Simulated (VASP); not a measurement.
# CaTaO (an interface model) in VASP: work function with LDA

Aim: the work function of CaTaO (an interface model) with LDA.

All numbers are computed with VASP 6.6.1; they aren't measurements. Logs are shortened: lines on timing, memory, paths and dates and some standing lists are left out, and cuts for length are marked.

## Step 1: Starting point

The cell holds a interface, 12 atoms: a = 3.336 Å, b = 3.336 Å, c = 26.190 Å, α = 90.00°, β = 90.00°, γ = 90.00°.

The cell was built by a generator and needn't be a form met in nature.

## Step 2: Work function, LDA

File INCAR:

```
SYSTEM = CaTaO
PREC = Accurate
ENCUT = 520
EDIFF = 1E-6
ISMEAR = 1
SIGMA = 0.1
LREAL = .False.
LASPH = .True.
NELM = 100
ALGO = Fast
ISIF = 2
LWAVE = .False.
LCHARG = .True.
LDIPOL = .True.
IDIPOL = 3
DIPOL = 0.5 0.5 0.470
LVHAR = .True.
LVACPOTAV = .True.
KPAR = 4
```

File KPOINTS:

```
Automatic mesh
0
Gamma
  10 10 1
  0 0 0
```

File POSCAR:

```
CaTaO                                   
1.0
    3.3359035100      0.0000000000      0.0000000000
    0.0000000000      3.3359035100      0.0000000000
    0.0000000000      0.0000000000     26.1895170200
  Ca              O               Ta            
     4     4     4
Direct
     1.0000000000000000    0.0000000000000000    0.2337939905464193
     0.5000000000000000    0.5000000000000000    0.3230171700759339
     0.0000000000000000    0.0000000000000000    0.4129326075747904
     0.5000000000000000    0.5000000000000000    0.5031294641900422
     0.5000000000000000    0.5000000000000000    0.2355947354340686
     0.0000000000000000    0.0000000000000000    0.3231714979923254
     0.5000000000000000    0.5000000000000000    0.4138015728310936
     0.0000000000000000    0.0000000000000000    0.5048887091057545
     0.0000000000000000    0.0000000000000000    0.5861345203761795
     0.5000000000000000    0.5000000000000000    0.6409858762988796
     0.0000000000000000    0.0000000000000000    0.7038905236151115
     0.5000000000000000    0.5000000000000000    0.7559589319593920
```

Potentials or basis: VASP PAW LDA potentials, release 64 (Ca_sv, O, Ta_pv).

The run is started by

```bash
$ cat potpaw_LDA.64/Ca_sv/POTCAR potpaw_LDA.64/O/POTCAR potpaw_LDA.64/Ta_pv/POTCAR > POTCAR
$ mpirun -np 4 vasp_std > vasp.out
```

OUTCAR:

```text
SYSTEM = CaTaO
   PREC = Accurate
   ENCUT = 520
   EDIFF = 1E-6
   ISMEAR = 1
   LREAL = .False.
   LASPH = .True.
   NELM = 100
   ISIF = 2

 ion  position               nearest neighbor table
   1  0.000  0.000  0.234-   6 2.34   5 2.36   5 2.36   5 2.36   5 2.36
   2  0.500  0.500  0.323-   5 2.29   6 2.36   6 2.36   6 2.36   6 2.36   7 2.38
   3  0.000  0.000  0.413-   6 2.35   7 2.36   7 2.36   7 2.36   7 2.36   8 2.41
   4  0.500  0.500  0.503-   7 2.34   8 2.36   8 2.36   8 2.36   8 2.36   9 3.21   9 3.21   9 3.21
                             9 3.21
   5  0.500  0.500  0.236-   2 2.29   1 2.36   1 2.36   1 2.36   1 2.36
   6  0.000  0.000  0.323-   1 2.34   3 2.35   2 2.36   2 2.36   2 2.36   2 2.36
   7  0.500  0.500  0.414-   4 2.34   3 2.36   3 2.36   3 2.36   3 2.36   2 2.38
   8  0.000  0.000  0.505-   9 2.13   4 2.36   4 2.36   4 2.36   4 2.36   3 2.41
   9  0.000  0.000  0.586-   8 2.13  10 2.76  10 2.76  10 2.76  10 2.76  11 3.08   4 3.21   4 3.21
                             4 3.21   4 3.21
  10  0.500  0.500  0.641-   9 2.76   9 2.76   9 2.76   9 2.76  11 2.88  11 2.88  11 2.88  11 2.88
                            12 3.01
  11  0.000  0.000  0.704-  12 2.72  12 2.72  12 2.72  12 2.72  10 2.88  10 2.88  10 2.88  10 2.88
                             9 3.08
  12  0.500  0.500  0.756-  11 2.72  11 2.72  11 2.72  11 2.72  10 3.01

  LATTYP: Found a simple tetragonal cell.
 ALAT       =     3.3359035100
 C/A-ratio  =     7.8508017218

  Lattice vectors:

 A1 = (   3.3359035100,   0.0000000000,   0.0000000000)
 A2 = (   0.0000000000,   3.3359035100,   0.0000000000)
 A3 = (   0.0000000000,   0.0000000000,  26.1895170200)

Analysis of symmetry for initial positions (statically):
=====================================================================
 Subroutine PRICEL returns:
 Original cell was already a primitive cell.

 Routine SETGRP: Setting up the symmetry group for a
 simple tetragonal supercell.

 Subroutine GETGRP returns: Found  8 space group operations
 (whereof  8 operations were pure point group operations)
 out of a pool of 16 trial point group operations.

The static configuration has the point symmetry C_4v.

Analysis of symmetry for dynamics (positions and initial velocities):
=====================================================================
 Subroutine PRICEL returns:
 Original cell was already a primitive cell.

 Routine SETGRP: Setting up the symmetry group for a
 simple tetragonal supercell.

 Subroutine GETGRP returns: Found  8 space group operations
 (whereof  8 operations were pure point group operations)
 out of a pool of 16 trial point group operations.

The dynamic configuration has the point symmetry C_4v.

[... 137 lines left out ...]
  Thomas-Fermi vector in A             =   2.312257
   LORBIT       =      0    0 simple, 1 ext, 2 COOP (PROOUT), +10 PAW based schemes
   GGA     = CA    functional components
   LHFCALC =     F    Hartree Fock is set to
   AEXX    =    0.0000 exact exchange contribution
   IVDW    =     0    specifies the selected vdW correction
   LEPSILON=     F    determine dielectric tensor
   LRPA    =     F    only Hartree local field effects (RPA)
 non-spin polarized calculation
 RMM-DIIS sequential band-by-band and
 Methfessel and Paxton  Order N= 1 SIGMA  =   0.10
  energy-cutoff  :      520.00
  volume of cell :      291.44
 maximum number of plane-waves:      7944
 NGX is ok and might be reduce to    28
   NGX = 13   NGY = 13   NGZ = 97

 dipolmoment           0.000000      0.000000     -0.032173 electrons x Angstroem

 number of electron     108.0000002 magnetization

 dipolmoment           0.000000      0.000000      0.137399 electrons x Angstroem

 Free energy of the ion-electron system (eV)
  ---------------------------------------------------
  ext. energy  EPLUGINS =         0.00000000
  ---------------------------------------------------
  free energy    TOTEN  =      -104.37687375 eV

  energy without entropy =     -104.37532275  energy(sigma->0) =     -104.37635675

 E-fermi :   2.5580     XC(G=0):  -8.0034

 val. band max:        2.5509040354   @ k =   0.3000   0.3000   0.0000
 cond. band min:       2.5672108326   @ k =   0.3000   0.0000   0.0000
 fundamental gap:      0.0163067972
 Fermi energy:         2.5579571198

 k-point     1 :       0.0000    0.0000    0.0000
  band No.  band energies     occupation
      1     -37.9559      2.00000
      2     -37.7776      2.00000
      3     -37.4622      2.00000
      4     -37.4421      2.00000
      5     -31.8832      2.00000
      6     -31.8002      2.00000
[... 1396 lines left out ...]
     63       5.1963      0.00000
     64       6.9104      0.00000

------------------------ aborting loop because EDIFF is reached ----------------------------------------

  FORCE on cell =-STRESS in cart. coord.  units (eV):
  Direction    XX          YY          ZZ          XY          YZ          ZX
  --------------------------------------------------------------------------------------
  -------------------------------------------------------------------------------------
  Total       -2.9575955     -2.9575955     -0.0548353      0.0000000      0.0000000     -0.0000000
  in kB      -16.2590402    -16.2590402     -0.3014507      0.0000000      0.0000000     -0.0000000
  external PRESSURE =     -10.9398437 kB  Pullay stress =       0.0000000 kB

 VOLUME and BASIS-vectors are now :
 -----------------------------------------------------------------------------
  energy-cutoff  :      520.00
  volume of cell :      291.44
      direct lattice vectors                 reciprocal lattice vectors
     3.335903510  0.000000000  0.000000000     0.299768862  0.000000000  0.000000000
     0.000000000  3.335903510  0.000000000     0.000000000  0.299768862  0.000000000
     0.000000000  0.000000000 26.189517020     0.000000000  0.000000000  0.038183217

 POSITION                                       TOTAL-FORCE (eV/Angst)
 -----------------------------------------------------------------------------------
      0.00000      0.00000      6.12295        -0.000000     -0.000000     -0.012833
      1.66795      1.66795      8.45966        -0.000000     -0.000000     -0.010592
      0.00000      0.00000     10.81451        -0.000000      0.000000     -0.009466
      1.66795      1.66795     13.17672        -0.000000      0.000000      0.006734
      1.66795      1.66795      6.17011        -0.000000      0.000000      0.014982
      0.00000      0.00000      8.46371        -0.000000     -0.000000      0.007674
      1.66795      1.66795     10.83726        -0.000000      0.000000     -0.008266
      0.00000      0.00000     13.22279         0.000000      0.000000      0.005711
      0.00000      0.00000     15.35058         0.000000      0.000000      0.005600
      1.66795      1.66795     16.78711        -0.000000     -0.000000     -0.008082
      0.00000      0.00000     18.43455        -0.000000      0.000000      0.005435
      1.66795      1.66795     19.79820        -0.000000      0.000000      0.003103
 -----------------------------------------------------------------------------------
    total drift:                                0.000000      0.000000     -0.000388

  FREE ENERGIE OF THE ION-ELECTRON SYSTEM (eV)
  ---------------------------------------------------
  free  energy   TOTEN  =      -104.3768737477 eV

  energy  without entropy=     -104.3753227498  energy(sigma->0) =     -104.37635675

 vacuum level on the upper side and lower side of the slab         6.375         4.101
```

stdout:

```text
POSCAR found type information on POSCAR CaO Ta
 POSCAR found :  3 types and      12 ions
 scaLAPACK will be used
 LDA part: xc-table for (Slater(with rela. corr.)+CA(PZ))
 , standard interpolation
 POSCAR, INCAR and KPOINTS ok, starting setup
 FFT: planning ... GRIDC
 FFT: planning ... GRID_SOFT
 FFT: planning ... GRID
 WAVECAR not read
 entering main loop
WARNING in EDDRMM: call to ZHEGV failed, returncode =   6  3     48
WARNING in EDDRMM: call to ZHEGV failed, returncode =   6  3     21
WARNING in EDDRMM: call to ZHEGV failed, returncode =   6  3     18
WARNING in EDDRMM: call to ZHEGV failed, returncode =   6  3     34
 -----------------------------------------------------------------------------
|                                                                             |
|           W    W    AA    RRRRR   N    N  II  N    N   GGGG   !!!           |
|           W    W   A  A   R    R  NN   N  II  NN   N  G    G  !!!           |
|           W    W  A    A  R    R  N N  N  II  N N  N  G       !!!           |
|           W WW W  AAAAAA  RRRRR   N  N N  II  N  N N  G  GGG   !            |
|           WW  WW  A    A  R   R   N   NN  II  N   NN  G    G                |
|           W    W  A    A  R    R  N    N  II  N    N   GGGG   !!!           |
|                                                                             |
|     Did not find any points to average over, which means that no vacuum     |
|     field-free region was found. Please increase the size of  your cell     |
|     in the dimension of the dipole correction to obtain accurate            |
|     workfunction values.                                                    |
|                                                                             |
 -----------------------------------------------------------------------------
```

It took 9 min on 4 MPI ranks of Intel Xeon Platinum 8175M at 2.50GHz (Skylake/Cascade Lake), shared host; peak memory 0.52 GiB.

What came out:

```
Free energy                     : -104.3769 eV
Largest force                   : 0.015 eV/Å
Band gap on the k mesh          : none (metal or under the smearing width)
Work function of the upper face : 3.82 eV
Work function of the lower face : 1.54 eV
```

Forces in eV/Å, atoms in the order of the input:
```
Ca   0.000  0.000 -0.013
Ca   0.000  0.000 -0.011
Ca   0.000  0.000 -0.009
Ca   0.000  0.000  0.007
O    0.000  0.000  0.015
O    0.000  0.000  0.008
O    0.000  0.000 -0.008
O    0.000  0.000  0.006
Ta   0.000  0.000  0.006
Ta   0.000  0.000 -0.008
Ta   0.000  0.000  0.005
Ta   0.000  0.000  0.003
```

Spin-orbit coupling is left out, which matters for the levels of Ta.
